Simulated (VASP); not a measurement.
# ZrB2 with BLYP + D3(BJ): from relaxation to properties, part 3 of 4

What structure does ZrB2 take at this level, and what are its properties? The start cell is built, not measured: it takes the structure of COD entry 1510711, HfB2 (space group 191 there), with some of its atoms replaced by other elements, volume scaled by an estimate.

VASP 6.6.1, plane waves and PAW; the level of theory is named at each step.

So far. Step 5 (Bands along the symmetry lines (BLYP + D3(BJ))): Of the bands kept, 2 cross the Fermi level on this path. Step 6 (Density of states (BLYP + D3(BJ))): The finer mesh and the other smearing move the Fermi level by +0.07 eV from the 8×8×6 run, one measure of the sampling error in the zero of the bands above. Of the states within 0.3 eV of the Fermi level, the largest shares in the PAW spheres are Zr d 52 % and B p 15 %. The relaxed cell has a = 3.124, c = 3.540 Å (conventional setting).

## 7. Zone-centre phonons (BLYP + D3(BJ))

Level of this step: BLYP with D3(BJ); plane waves and PAW (Zr_sv, B) (VASP).

Zone-centre modes test whether the atoms sit at a minimum within this cell. IBRION = 6 takes the force constants from differences of forces between displaced cells, so the forces must be tight.

Input file INCAR:

```
SYSTEM = ZrB2
PREC = Accurate
ENCUT = 420
EDIFF = 1E-08
NELM = 100
ISMEAR = -1
SIGMA = 0.05
LREAL = .FALSE.
ALGO = Normal
GGA = B5
ALDAX = 1
AGGAX = 1
AGGAC = 1
ALDAC = 0
IVDW = 12
VDW_S6 = 1
VDW_S8 = 2.6996
VDW_A1 = 0.4298
VDW_A2 = 4.2359
LORBIT = 11
LWAVE = .FALSE.
LCHARG = .FALSE.
IBRION = 6
NFREE = 2
POTIM = 0.015
ISIF = 2
NSW = 1
```

Input file POSCAR:

```
ZrB2
1.0
    3.1241735893      0.0000000000      0.0000000000
   -1.5620867947      2.7056144540      0.0000000000
    0.0000000000      0.0000000000      3.5397052372
Zr B
1 2
Direct
    0.0000000000      0.0000000000      0.0000000000
    0.3333333300      0.6666666700      0.5000000000
    0.6666666700      0.3333333300      0.5000000000
```

Input file KPOINTS:

```
Automatic mesh
0
Gamma
8 8 6
0 0 0
```

PAW data sets: Zr_sv and B (PBE family, release 64).

Started as:

```console
mpirun -np 1 vasp_std
```

The log of the run:

```text
[... set-up lines as in an earlier step ...]
 entering main loop
       N       E                     dE             d eps       ncg     rms          rms(c)
[... 11 cycles as in an earlier step ...]
DAV:  12    -0.220364849625E+02   -0.27546E-06   -0.74155E-06  1350   0.289E-02    0.250E-03
DAV:  13    -0.220364848743E+02    0.88276E-07   -0.40644E-07  1275   0.683E-03    0.199E-03
DAV:  14    -0.220364848938E+02   -0.19545E-07   -0.28070E-08   994   0.196E-03    0.485E-04
DAV:  15    -0.220364849057E+02   -0.11865E-07   -0.47213E-09   630   0.796E-04    0.415E-05
DAV:  16    -0.220364849055E+02    0.19668E-09   -0.73875E-10   625   0.264E-04
   1 F= -.24794465E+02 E0= -.24793392E+02  d E =-.214707E-02
 Found     4 degrees of freedom:
 Finite differences POTIM= 0.01500 DOF=   4
 bond charge predicted
       N       E                     dE             d eps       ncg     rms          rms(c)
DAV:   1    -0.220331927582E+02    0.32921E-02   -0.72370E-01  2189   0.103E+01    0.936E-02
DAV:   2    -0.220350021988E+02   -0.18094E-02   -0.19505E-02  2724   0.148E+00    0.431E-02
DAV:   3    -0.220350159317E+02   -0.13733E-04   -0.11588E-04  3065   0.915E-02    0.251E-02
DAV:   4    -0.220350193085E+02   -0.33768E-05   -0.86511E-06  2772   0.331E-02    0.313E-03
DAV:   5    -0.220350195171E+02   -0.20863E-06   -0.28113E-07  3275   0.522E-03    0.135E-03
DAV:   6    -0.220350195489E+02   -0.31800E-07   -0.48891E-08  2669   0.229E-03    0.280E-04
DAV:   7    -0.220350195541E+02   -0.52053E-08   -0.18672E-09  1492   0.453E-04
   2 F= -.24793005E+02 E0= -.24791931E+02  d E =-.214607E-02
[...]
3 F= -.24793005E+02 E0= -.24791932E+02  d E =-.214607E-02
[...]
4 F= -.24792741E+02 E0= -.24791667E+02  d E =-.214881E-02
[...]
5 F= -.24792741E+02 E0= -.24791667E+02  d E =-.214881E-02
[...]
6 F= -.24792779E+02 E0= -.24791747E+02  d E =-.206462E-02
[...]
7 F= -.24792779E+02 E0= -.24791747E+02  d E =-.206462E-02
[...]
8 F= -.24793324E+02 E0= -.24792246E+02  d E =-.215621E-02
 Finite differences progress:
  Degree of freedom:   4/  4
  Displacement:        1/  2
  Total:               7/  8
 bond charge predicted
       N       E                     dE             d eps       ncg     rms          rms(c)
DAV:   1    -0.220369410027E+02   -0.16011E-02   -0.74968E-01  1300   0.554E+00    0.193E-01
DAV:   2    -0.220357081527E+02    0.12328E-02   -0.66273E-03  1728   0.653E-01    0.991E-02
DAV:   3    -0.220353347921E+02    0.37336E-03   -0.11928E-03  1525   0.232E-01    0.222E-02
DAV:   4    -0.220353380329E+02   -0.32407E-05   -0.11504E-04  1625   0.954E-02    0.859E-03
DAV:   5    -0.220353396004E+02   -0.15676E-05   -0.41294E-06  1667   0.154E-02    0.388E-03
DAV:   6    -0.220353399165E+02   -0.31601E-06   -0.60731E-07  1520   0.726E-03    0.706E-04
DAV:   7    -0.220353399347E+02   -0.18209E-07   -0.27971E-08  1615   0.164E-03    0.353E-04
DAV:   8    -0.220353399342E+02    0.47453E-09   -0.37257E-09   895   0.710E-04
   9 F= -.24793324E+02 E0= -.24792246E+02  d E =-.215621E-02
 Finite differences progress:
  Degree of freedom:   4/  4
  Displacement:        2/  2
  Total:               8/  8
```

Wall time 2.8 min (1 MPI rank of AMD EPYC 7R43, shared host); peak memory 0.18 GiB.

OUTCAR, selected parts (step 7):

```text
   NELECT =      18.0000    total number of electrons

 Edisp (eV)   -2.75798

 E-fermi :  11.4276

 k-point     1 :       0.0000    0.0000    0.0000
  band No.  band energies     occupation
    ...
      5      -1.4283      2.00000
      6       8.7176      2.00000
      7       8.7176      2.00000
      8       8.7549      2.00000
      9       8.9075      2.00000
     10      14.7769      0.00000
     11      14.7769      0.00000
     12      15.3475      0.00000
     13      15.3475      0.00000

 Edisp (eV)   -2.75798

  Total       0.01862     0.01862     0.01314    -0.00000     0.00000     0.00000
  in kB       0.99724     0.99724     0.70386    -0.00000     0.00000     0.00000
  external pressure =        0.90 kB  Pullay stress =        0.00 kB

 POSITION                                       TOTAL-FORCE (eV/Angst)
 -----------------------------------------------------------------------------------
      0.00000      0.00000      0.00000        -0.000000      0.000000     -0.114917
     -0.00000      1.80374      1.75485        -0.000000      0.000000      0.152152
      1.56209      0.90187      1.76985         0.000000     -0.000000     -0.037236
 -----------------------------------------------------------------------------------
    total drift:                               -0.000000     -0.000000     -0.000012

  FREE ENERGIE OF THE ION-ELECTRON SYSTEM (eV)
  ---------------------------------------------------
  free  energy   TOTEN  =       -24.7933243741 eV

  energy  without entropy=      -24.7911681641  energy(sigma->0) =      -24.79224627

 Eigenvectors and eigenvalues of the dynamical matrix
 ----------------------------------------------------

   1 f  =   23.066549 THz   144.931403 2PiTHz  769.417261 cm-1    95.395539 meV
             X         Y         Z           dx          dy          dz
      0.000000  0.000000  0.000000     0.000000   -0.000000    0.000000
     -0.000000  1.803743  1.769853     0.000023   -0.707107    0.000000
      1.562087  0.901871  1.769853    -0.000023    0.707107   -0.000000

   2 f  =   23.066543 THz   144.931362 2PiTHz  769.417045 cm-1    95.395513 meV
             X         Y         Z           dx          dy          dz
      0.000000  0.000000  0.000000     0.000000    0.000000   -0.000000
     -0.000000  1.803743  1.769853    -0.707107   -0.000023    0.000000
      1.562087  0.901871  1.769853     0.707107    0.000023   -0.000000

   3 f  =   16.894182 THz   106.149279 2PiTHz  563.529268 cm-1    69.868693 meV
             X         Y         Z           dx          dy          dz
      0.000000  0.000000  0.000000     0.000000    0.000000    0.000000
     -0.000000  1.803743  1.769853    -0.000000   -0.000000   -0.707107
      1.562087  0.901871  1.769853    -0.000000   -0.000000    0.707107

   4 f  =   14.638350 THz    91.975464 2PiTHz  488.282787 cm-1    60.539323 meV
             X         Y         Z           dx          dy          dz
      0.000000  0.000000  0.000000     0.000000    0.000000    0.437832
     -0.000000  1.803743  1.769853    -0.000000   -0.000000   -0.635729
      1.562087  0.901871  1.769853    -0.000000   -0.000000   -0.635729

   5 f  =   13.477809 THz    84.683569 2PiTHz  449.571305 cm-1    55.739713 meV
             X         Y         Z           dx          dy          dz
      0.000000  0.000000  0.000000     0.000014   -0.437708    0.000000
     -0.000000  1.803743  1.769853    -0.000021    0.635772   -0.000000
      1.562087  0.901871  1.769853    -0.000021    0.635772   -0.000000

   6 f  =   13.477805 THz    84.683546 2PiTHz  449.571179 cm-1    55.739697 meV
             X         Y         Z           dx          dy          dz
      0.000000  0.000000  0.000000     0.437708    0.000014    0.000000
     -0.000000  1.803743  1.769853    -0.635772   -0.000021   -0.000000
      1.562087  0.901871  1.769853    -0.635772   -0.000021    0.000000

   7 f/i=    0.000309 THz     0.001941 2PiTHz    0.010302 cm-1     0.001277 meV
             X         Y         Z           dx          dy          dz
      0.000000  0.000000  0.000000    -0.893101    0.103839    0.000000
     -0.000000  1.803743  1.769853    -0.307435    0.035745    0.000000
      1.562087  0.901871  1.769853    -0.307435    0.035745    0.000000

   8 f/i=    0.000309 THz     0.001941 2PiTHz    0.010302 cm-1     0.001277 meV
             X         Y         Z           dx          dy          dz
      0.000000  0.000000  0.000000    -0.103839   -0.893101    0.000000
     -0.000000  1.803743  1.769853    -0.035745   -0.307435    0.000000
      1.562087  0.901871  1.769853    -0.035745   -0.307435    0.000000

   9 f/i=    0.001679 THz     0.010551 2PiTHz    0.056015 cm-1     0.006945 meV
             X         Y         Z           dx          dy          dz
      0.000000  0.000000  0.000000    -0.000000   -0.000000   -0.899057
     -0.000000  1.803743  1.769853    -0.000000   -0.000000   -0.309594
      1.562087  0.901871  1.769853    -0.000000   -0.000000   -0.309594

 ELASTIC MODULI CONTR FROM IONIC RELAXATION (kBar)
 Direction    XX          YY          ZZ          XY          YZ          ZX
 --------------------------------------------------------------------------------
 XX         -53.5028     53.5028     -0.0000      0.0000     -0.0000     -0.0000
 YY          53.5028    -53.5028      0.0000      0.0000      0.0000      0.0000
 ZZ          -0.0000      0.0000     -0.0000     -0.0000     -0.0000     -0.0000
 XY           0.0000      0.0000     -0.0000    -53.5028     -0.0000     -0.0000
 YZ          -0.0000      0.0000     -0.0000     -0.0000     -0.0000     -0.0000
 ZX          -0.0000      0.0000     -0.0000     -0.0000     -0.0000     -0.0000
 --------------------------------------------------------------------------------

[... 8 parts as in an earlier step ...]

[... 9 further parts left out ...]
```

CONTCAR:

```
ZrB2
   1.00000000000000
     3.1241735893000002    0.0000000000000000    0.0000000000000000
    -1.5620867946999999    2.7056144540000000    0.0000000000000000
     0.0000000000000000    0.0000000000000000    3.5397052372000002
  Zr              B
     1     2
Direct
     0.0000000000000000    0.0000000000000000    0.0000000000000000
     0.3333333300000021    0.6666666699999978    0.4957623590116036
     0.6666666699999979    0.3333333300000021    0.5000000000000000
```

The last energy, forces, stress and levels in OUTCAR belong to the last displaced cell, not to the cell of POSCAR.

This step gave:

```yaml
irreducible_k_points: 40
pressure_of_the_cell: 0.07628 GPa
largest_force_of_the_cell: 0 eV/Å
```

Modes at Γ, with each element's share of the kinetic energy:

| mode | frequency (cm⁻¹) | symmetry | Zr % | B % |
| --- | --- | --- | --- | --- |
| 1 | -0.1 | acoustic | 81 | 19 |
| 2 | 0.0 | acoustic | 81 | 19 |
| 3 | 0.0 | acoustic | 81 | 19 |
| 4 | 449.6 | E1u | 19 | 81 |
| 5 | 449.6 | E1u | 19 | 81 |
| 6 | 488.3 | A2u | 19 | 81 |
| 7 | 563.5 | Bg | 0 | 100 |
| 8 | 769.4 | E2g | 0 | 100 |
| 9 | 769.4 | E2g | 0 | 100 |

Displacements in mode 4 (449.6 cm⁻¹), the largest set to 1:
```
Zr1  0.24  0.00  0.00
B2  -1.00  0.00  0.00
B3  -1.00  0.00  0.00
```

Displacements in mode 8 (769.4 cm⁻¹), the largest set to 1:
```
Zr1  0.00  0.00  0.00
B2  -1.00  0.00  0.00
B3   1.00  0.00  0.00
```

The three acoustic modes lie within 0.1 cm⁻¹ of zero, and all others are real. By the characters of their eigenvectors the optical modes sort into (cm⁻¹) Raman active: E2g 769; infrared active: E1u 450, A2u 488; silent: Bg 564. B labels carry no number here, since it depends on the setting of the axes. With a centre of inversion no mode is active in both.

## 8. Bands along the symmetry lines (r2SCAN)

This step: r2SCAN; plane waves and PAW (Zr_sv, B) (VASP 6.6.1).

The mesh alone shows little of the dispersion and can miss band extrema, so KPOINTS_OPT adds a path through the symmetry points after the self-consistent cycle. r2SCAN adds the kinetic-energy density, costs more than a GGA and is run with LASPH.

Input file INCAR:

```
SYSTEM = ZrB2
PREC = Accurate
ENCUT = 420
EDIFF = 1E-06
NELM = 100
ISMEAR = -1
SIGMA = 0.05
LREAL = .FALSE.
ALGO = Normal
METAGGA = R2SCAN
LASPH = .TRUE.
LORBIT = 11
LWAVE = .FALSE.
LCHARG = .FALSE.
```

POSCAR is that of step 7.

KPOINTS is that of step 7.

Input file KPOINTS_OPT:

```
Line mode
16
Line-mode
Reciprocal
  0.00000000   0.00000000   0.00000000 GAMMA
  0.50000000   0.00000000   0.00000000 M

  0.50000000   0.00000000   0.00000000 M
  0.33333333   0.33333333   0.00000000 K

  0.33333333   0.33333333   0.00000000 K
  0.00000000   0.00000000   0.00000000 GAMMA

  0.00000000   0.00000000   0.00000000 GAMMA
  0.00000000   0.00000000   0.50000000 A

  0.00000000   0.00000000   0.50000000 A
  0.50000000   0.00000000   0.50000000 L

  0.50000000   0.00000000   0.50000000 L
  0.33333333   0.33333333   0.50000000 H

  0.33333333   0.33333333   0.50000000 H
  0.00000000   0.00000000   0.50000000 A

  0.50000000   0.00000000   0.50000000 L
  0.50000000   0.00000000   0.00000000 M

  0.33333333   0.33333333   0.00000000 K
  0.33333333   0.33333333   0.50000000 H
```

Started as:

```console
mpirun -np 1 vasp_std
```

The log of the run:

```text
[banner, memory and clock lines left out]
running    1 mpi-ranks, on    1 nodes
 distrk:  each k-point on    1 cores,    1 groups
 distr:  one band on    1 cores,    1 groups

 POSCAR found type information on POSCAR ZrB
 POSCAR found :  2 types and       3 ions
 [... a notice as in an earlier step ...]

 LDA part: xc-table for (None), standard interpolation
 POSCAR, INCAR and KPOINTS ok, starting setup
 FFT: planning ... GRIDC
 FFT: planning ... GRID_SOFT
 FFT: planning ... GRID
 WAVECAR not read
 entering main loop
       N       E                     dE             d eps       ncg     rms          rms(c)
DAV:   1     0.793792222302E+02    0.79379E+02   -0.90079E+03  1040   0.121E+03
DAV:   2    -0.445899300097E+02   -0.12397E+03   -0.11968E+03  1230   0.322E+02
DAV:   3    -0.494390807454E+02   -0.48492E+01   -0.48036E+01  1684   0.566E+01
DAV:   4    -0.495433386411E+02   -0.10426E+00   -0.10421E+00  1301   0.806E+00
DAV:   5    -0.495477108582E+02   -0.43722E-02   -0.43721E-02  1605   0.109E+00    0.245E+01
DAV:   6    -0.406520915012E+02    0.88956E+01   -0.78243E+00  1416   0.248E+01    0.800E+00
DAV:   7    -0.405873749668E+02    0.64717E-01   -0.87400E-01  1315   0.765E+00    0.201E+00
DAV:   8    -0.406036253752E+02   -0.16250E-01   -0.72951E-02  1500   0.216E+00    0.999E-01
DAV:   9    -0.406080755911E+02   -0.44502E-02   -0.58085E-03  1344   0.862E-01    0.141E-01
DAV:  10    -0.406085491694E+02   -0.47358E-03   -0.55333E-04  1552   0.246E-01    0.500E-02
DAV:  11    -0.406085876179E+02   -0.38449E-04   -0.61553E-05  1175   0.848E-02    0.146E-02
DAV:  12    -0.406085883196E+02   -0.70168E-06   -0.22872E-06  1182   0.150E-02
   1 F= -.40608588E+02 E0= -.40607546E+02  d E =-.208467E-02
 Start KPOINTS_OPT (optional k-point list driver)
k-point batch [1-40\144]
       N       E                     dE             ncg
DAV:   1     0.776512219638E+02   -0.19640E+05     1040
DAV:   2    -0.485881841903E+04   -0.49365E+04     1260
DAV:   3    -0.504478357030E+04   -0.18597E+03     1692
DAV:   4    -0.504798671985E+04   -0.32031E+01     1228
DAV:   5    -0.504804874608E+04   -0.62026E-01     1595
DAV:   6    -0.504804941312E+04   -0.66705E-03     1273
DAV:   7    -0.504804941723E+04   -0.41089E-05     1117
DAV:   8    -0.504804941747E+04   -0.23894E-06      900
[...]
k-point batch [121-144\144]
       N       E                     dE             ncg
DAV:   1     0.936518639954E+04   -0.16491E+05      624
DAV:   2     0.653880562249E+04   -0.28264E+04      744
DAV:   3     0.644630631209E+04   -0.92499E+02     1051
DAV:   4     0.644535108662E+04   -0.95523E+00      750
DAV:   5     0.644533040850E+04   -0.20678E-01      977
DAV:   6     0.644533028765E+04   -0.12085E-03      780
DAV:   7     0.644533028659E+04   -0.10584E-05      665
DAV:   8     0.644533028644E+04   -0.15208E-06      587
```

The job ended after 2.9 min (1 MPI rank; peak memory 0.12 GiB).

Parts of OUTCAR (step 8):

```text
   NELECT =      18.0000    total number of electrons

 E-fermi :  11.0349

 k-point     1 :       0.0000    0.0000    0.0000
  band No.  band energies     occupation
    ...
      5      -2.8478      2.00000
      6       8.1599      2.00000
      7       8.2135      2.00000
      8       8.2241      2.00000
      9       8.2241      2.00000
     10      14.7018      0.00000
     11      14.7018      0.00000
     12      15.3844      0.00000
     13      15.3844      0.00000

  Total        1.8214151      1.8214162      0.9429982     -0.0000000      0.0000000      0.0000000
  in kB       97.5329500     97.5330047     50.4955701     -0.0000000      0.0000000      0.0000000
  external PRESSURE =      81.8538416 kB  Pullay stress =       0.0000000 kB

 POSITION                                       TOTAL-FORCE (eV/Angst)
 -----------------------------------------------------------------------------------
      0.00000      0.00000      0.00000         0.000000      0.000000      0.000000
     -0.00000      1.80374      1.76985         0.000000      0.000000      0.000000
      1.56209      0.90187      1.76985        -0.000000     -0.000000     -0.000000
 -----------------------------------------------------------------------------------
    total drift:                                0.000000     -0.000000     -0.000000

  FREE ENERGIE OF THE ION-ELECTRON SYSTEM (eV)
  ---------------------------------------------------
  free  energy   TOTEN  =       -40.6085883196 eV

  energy  without entropy=      -40.6065036539  energy(sigma->0) =      -40.60754599

[... 8 parts as in an earlier step ...]

[... 9 further parts left out ...]
```

At this level the cell is under a pressure of 8.2 GPa, so at these settings it is away from equilibrium.

Numbers from this step:

```
SCF cycles              : 12
free energy (TOTEN)     : -40.61 eV
energy at zero smearing : -40.61 eV
Fermi energy            : 11.03 eV
pressure                : 8.185 GPa
```

The electronic bands at the labelled points (eV, zero at the Fermi level; # counts the bands kept):

| point | #2 | #3 | #4 | #5 | #6 | #7 |
| --- | --- | --- | --- | --- | --- | --- |
| Γ | -2.88 | -2.82 | -2.81 | -2.81 | 3.67 | 3.67 |
| 0.53 of the way | -5.91 | -3.85 | -3.03 | -2.23 | 2.26 | 2.92 |
| M | -9.34 | -4.44 | -3.39 | -2.95 | 2.20 | 2.42 |
| 0.47 of the way | -9.16 | -5.38 | -4.09 | -1.03 | -0.58 | 3.42 |
| K | -8.52 | -7.49 | -2.86 | -2.86 | 1.54 | 1.54 |
| 0.47 of the way | -6.14 | -4.37 | -3.91 | -1.03 | 1.07 | 1.26 |
| Γ | -2.88 | -2.82 | -2.81 | -2.81 | 3.67 | 3.67 |
| 0.53 of the way | -5.94 | -2.13 | -2.13 | 0.06 | 1.33 | 1.33 |
| A | -7.59 | -1.08 | -1.08 | 0.44 | 0.44 | 0.79 |
| 0.53 of the way | -5.71 | -5.48 | -3.98 | -1.95 | 2.80 | 2.84 |
| L | -7.73 | -5.01 | -4.56 | -2.26 | 3.84 | 4.34 |
| 0.47 of the way | -8.24 | -5.25 | -3.99 | -2.50 | 3.99 | 5.43 |
| H | -9.58 | -5.47 | -2.98 | -2.98 | 4.26 | 6.37 |
| 0.47 of the way | -6.14 | -5.12 | -4.52 | -2.37 | 2.72 | 3.87 |
| A | -7.59 | -1.08 | -1.08 | 0.44 | 0.44 | 0.79 |
| jump to L | -7.73 | -5.01 | -4.56 | -2.26 | 3.84 | 4.34 |
| 0.47 of the way | -8.82 | -4.41 | -3.45 | -3.13 | 1.63 | 4.62 |
| M | -9.34 | -4.44 | -3.39 | -2.95 | 2.20 | 2.42 |
| jump to K | -8.52 | -7.49 | -2.86 | -2.86 | 1.54 | 1.54 |
| 0.47 of the way | -9.04 | -6.67 | -2.96 | -2.96 | 3.28 | 3.28 |
| H | -9.58 | -5.47 | -2.98 | -2.98 | 4.26 | 6.37 |

Of the projections kept (Zr, B), the largest for each band there; the rest of the weight can lie on other orbitals:

| point | #2 | #3 | #4 | #5 | #6 | #7 |
| --- | --- | --- | --- | --- | --- | --- |
| Γ | Zr 0.98 | B 0.85 | B 0.61 | B 0.61 | Zr 1.00 | Zr 1.00 |
| M | B 0.89 | Zr 0.57 | B 0.96 | Zr 0.88 | B 0.94 | Zr 1.00 |
| K | B 0.86 | B 0.72 | Zr 0.59 | Zr 0.59 | Zr 0.81 | Zr 0.81 |
| Γ | Zr 0.98 | B 0.85 | B 0.61 | B 0.61 | Zr 1.00 | Zr 1.00 |
| A | B 0.51 | B 1.00 | B 1.00 | Zr 0.78 | Zr 0.78 | Zr 1.00 |
| L | B 0.90 | B 0.71 | Zr 0.74 | B 0.72 | Zr 0.95 | B 0.91 |

The electronic bands as a text plot (rows in eV, shown from -8.0 to 6.4 only):

```
    6.1 |                                   ***                 *
    5.5 |                                  *   *       *
    4.9 |                                 *     *     * *      *
    4.3 |        *                      ** ****                **
    3.7 |**                **          ****    * *    *  *    *
    3.1 | ****  * *       *  *        *         * *       *
    2.5 |  * ***         **   *      *           *     *   * *
    1.9 |   *   *  *     *          *             ***   *** *
    1.3 |           ** **      * * *               **
    0.7 |          *  **        ***                  *
    0.1 |        *    *        *   *                *
   -0.5 |         *    *                           *
   -1.1 |         *   * *     *  ** *                *
   -1.7 |        *   *   *      *    *            *
   -2.3 |  ****    *      *  ***   *  ******     *  * **
   -2.9 |***** **   *     ****      *       *****  **   *********
   -3.5 | *** ***  * *   **  *      **      *  *  **    ****
   -4.1 |  * **  **   *** *           *   **    *      ****
   -4.7 |      ***     *      *      * ***       **   **   *
   -5.3 |   *            *            *   ********              *
   -5.9 |         *   * *      *     **          **            *
   -6.5 |    *         *        *   *                         *
   -7.1 |          * **            *   *        *  **       **
   -7.7 |     *     *            **     ***          **
         Γ      M   K       Γ     A      L   H      A|L   M|K   H
```

There is no gap at this level.

[end of part 3 of 4]

[Lines on the potential files, build, host, timing and source positions are cut from VASP's logs without a mark.]

[Logs are printed without paths, hosts, clocks, repeated set-up lines and the standing remarks that a program may print on its own settings, such as how far it seeks lower states.]

[Hosts, paths, dates, database ids (printed as entryN), source tags and the programs' standing remarks are cut or masked in the printed files.]

[A measured line is paired with the nearest computed mode of its activity, which favours agreement.]

[In band tables of VASP the shares of atoms and orbitals are scaled to a sum of 1 inside the atoms' spheres.]
